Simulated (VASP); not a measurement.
Input for VASP

KPOINTS:
```
Automatic mesh
0
Gamma
5 5 3
0 0 0
```

**INCAR**
```
SYSTEM = SnSe2
PREC = Accurate
ENCUT = 400
EDIFF = 1E-6
NELM = 100
ALGO = Normal
LREAL = .FALSE.
LASPH = .TRUE.
ISMEAR = 0
SIGMA = 0.05
GGA = PE
LMAXMIX = 4
LWAVE = .FALSE.
LCHARG = .FALSE.
ISIF = 2
IBRION = 2
NSW = 2
EDIFFG = -0.01
```

### POSCAR
```
SnSe2
1
    1.9050000000    -3.2995570000     0.0000000000
    1.9050000000     3.2995570000     0.0000000000
    0.0000000000     0.0000000000     6.1400000000
Sn Se
1 2
Direct
  0.0239192883   0.0390728377   0.0000000000
  0.3333330000   0.6666670000   0.2500000000
  0.6666670000   0.3333330000   0.7500000000
```

POTCAR, in this order: Sn_d Se (PBE.64 set). Program: vasp_std.

What happens when VASP runs on this input?

There is a fault: NSW is too small for the relaxation to finish. The run did not converge; its last values are not results. Against the sound run, the energy per atom (σ→0) rises by 0.007 eV/atom; the pressure increases by 1.08 GPa; the largest force rises by 0.379 eV/Å.

File standard output:
```
 POSCAR found type information on POSCAR SnSe
 POSCAR found :  2 types and       3 ions
 Reading from existing POTCAR
 Reading from existing POTCAR
 LDA part: xc-table for (Slater+PW92), standard interpolation
 POSCAR, INCAR and KPOINTS ok, starting setup
 WAVECAR not read
 entering main loop
       N       E                     dE             d eps       ncg     rms          rms(c)
DAV:   1     0.179833909997E+03    0.17983E+03   -0.10806E+04  1292   0.149E+03
DAV:   2     0.704829956354E+01   -0.17279E+03   -0.16996E+03  1406   0.348E+02
DAV:   3    -0.113812359329E+02   -0.18430E+02   -0.17861E+02  1574   0.113E+02
DAV:   4    -0.119402658968E+02   -0.55903E+00   -0.55856E+00  1599   0.210E+01
DAV:   5    -0.119513686714E+02   -0.11103E-01   -0.11101E-01  1988   0.302E+00    0.527E+00
DAV:   6    -0.116863849263E+02    0.26498E+00   -0.62022E-01  1915   0.901E+00    0.343E+00
DAV:   7    -0.116645893175E+02    0.21796E-01   -0.17970E-01  1704   0.308E+00    0.102E+00
DAV:   8    -0.116644226923E+02    0.16663E-03   -0.14366E-02  1596   0.130E+00    0.295E-01
DAV:   9    -0.116649594161E+02   -0.53672E-03   -0.15873E-03  1439   0.319E-01    0.877E-02
DAV:  10    -0.116649634757E+02   -0.40596E-05   -0.13455E-04  1929   0.969E-02    0.347E-02
DAV:  11    -0.116649981838E+02   -0.34708E-04   -0.53674E-05  1350   0.449E-02    0.794E-03
DAV:  12    -0.116649988684E+02   -0.68464E-06   -0.21324E-06  1580   0.134E-02
   1 F= -.11664999E+02 E0= -.11664999E+02  d E =-.116650E+02
 curvature:   0.00 expect dE= 0.000E+00 dE for cont linesearch  0.000E+00
 trial: gam= 0.00000 g(F)=  0.114E+00 g(S)=  0.000E+00 ort = 0.000E+00 (trialstep = 0.100E+01)
 search vector abs. value=  0.114E+00
 bond charge predicted
       N       E                     dE             d eps       ncg     rms          rms(c)
DAV:   1    -0.116997544622E+02   -0.34756E-01   -0.12125E+01  1334   0.239E+01    0.807E-01
DAV:   2    -0.117447786004E+02   -0.45024E-01   -0.47942E-01  2075   0.549E+00    0.313E-01
DAV:   3    -0.117445166428E+02    0.26196E-03   -0.34608E-03  1561   0.519E-01    0.224E-01
DAV:   4    -0.117443837537E+02    0.13289E-03   -0.10336E-03  1939   0.253E-01    0.960E-02
DAV:   5    -0.117443961445E+02   -0.12391E-04   -0.14308E-04  1499   0.850E-02    0.268E-02
DAV:   6    -0.117443962152E+02   -0.70721E-07   -0.59636E-06  1838   0.185E-02
   2 F= -.11744396E+02 E0= -.11744396E+02  d E =-.793973E-01
 trial-energy change:   -0.079397  1 .order   -0.080592   -0.114202   -0.046981
 step:   1.8733(harm=  1.6989)  dis= 0.07143  next Energy=   -11.764115 (dE=-0.991E-01)
```

OUTCAR:
```
------------------------ aborting loop because EDIFF is reached ----------------------------------------
  FORCE on cell =-STRESS in cart. coord.  units (eV):
  Direction    XX          YY          ZZ          XY          YZ          ZX
  --------------------------------------------------------------------------------------
  Total        2.0033564      1.9847864      1.9283836      0.0072898      0.0127941      0.0115482
  in kB       41.5833823     41.1979283     40.0271828      0.1513135      0.2655651      0.2397046
  external PRESSURE =      40.9361645 kB  Pullay stress =       0.0000000 kB
  volume of cell :       77.19
      direct lattice vectors                 reciprocal lattice vectors
     1.905000000 -3.299557000  0.000000000     0.262467192 -0.151535494  0.000000000
     1.905000000  3.299557000  0.000000000     0.262467192  0.151535494  0.000000000
     0.000000000  0.000000000  6.140000000     0.000000000  0.000000000  0.162866450
 POSITION                                       TOTAL-FORCE (eV/Angst)
 -----------------------------------------------------------------------------------
      0.08128      0.03388      6.13903        -0.354119     -0.147661      0.026185
      1.92733      1.11085      1.57313         0.177961      0.075255      0.290623
      1.92139     -1.09474      4.56784         0.176158      0.072406     -0.316808
 -----------------------------------------------------------------------------------
    total drift:                                0.000795      0.000381      0.000153
  FREE ENERGIE OF THE ION-ELECTRON SYSTEM (eV)
  ---------------------------------------------------
  free  energy   TOTEN  =       -11.7443962152 eV

  energy  without entropy=      -11.7443962152  energy(sigma->0) =      -11.74439622
```
(Selected blocks of OUTCAR.)

To mend it, set NSW = 40.

The mended run (PBE GGA, plane waves, VASP's PBE PAW potentials (set 64)) converges, and its OSZICAR ends with
```
  10 F= -.11764925E+02 E0= -.11764925E+02  d E =-.386201E-04
```

The compound is SnSe2 in the 1T layered structure. In the starting cell atoms are displaced from their ideal sites.
